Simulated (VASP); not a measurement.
These are r2SCAN meta-GGA, VASP's PBE PAW potentials (set 64) (plane waves; VASP) values and carry that method's errors. For the first row: Numerical set-up: 400 eV cut-off, 9×9×9 Γ-centred mesh, tetrahedra with Blöchl corrections, potentials Mg Se.

```
system                    energy (eV/atom)
------------------------  ----------------
MgSe (space group F-43m)          -10.6984
Mg (hcp)                           -4.1480
Se (trig)                         -14.3080
```

The references are the elements' solids at the same level; no temperature or zero-point terms are added.

What is the formation energy per atom of MgSe?

The references average (1×(-4.1480) + 1×(-14.3080))/2 = -9.2280 eV, so the formation energy is -10.6984 − (-9.2280) = -1.470 eV/atom.
